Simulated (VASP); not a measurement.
A 63-atom supercell of C (diamond) holds Sn on the C site with a neighbouring C vacancy in charge state -2. It is relaxed twice, with the total moment held at 0 and at 2 μB. These are PBE GGA, VASP's PBE PAW potentials (set 64) (plane waves; VASP 6.6.1) values and carry that method's errors. Settings: PREC = Normal, LREAL = Auto, ISYM = 0, NELECT = 254.0, EDIFF = 1E-5, 400 eV cut-off, 1×1×1 Γ-centred mesh, Gaussian smearing of 0.050 eV, potentials C Sn.

The cell is charged, with a uniform compensating background. The supercell is sampled at Γ alone, which is coarse: total energies, pressure and levels can be off, energies of defects by several tenths of an eV.

Which spin state lies lower, and by how much?

The state with 0 μB lies lower, by 1.98 eV.

The cell is a supercell with a defect, built from C (diamond).
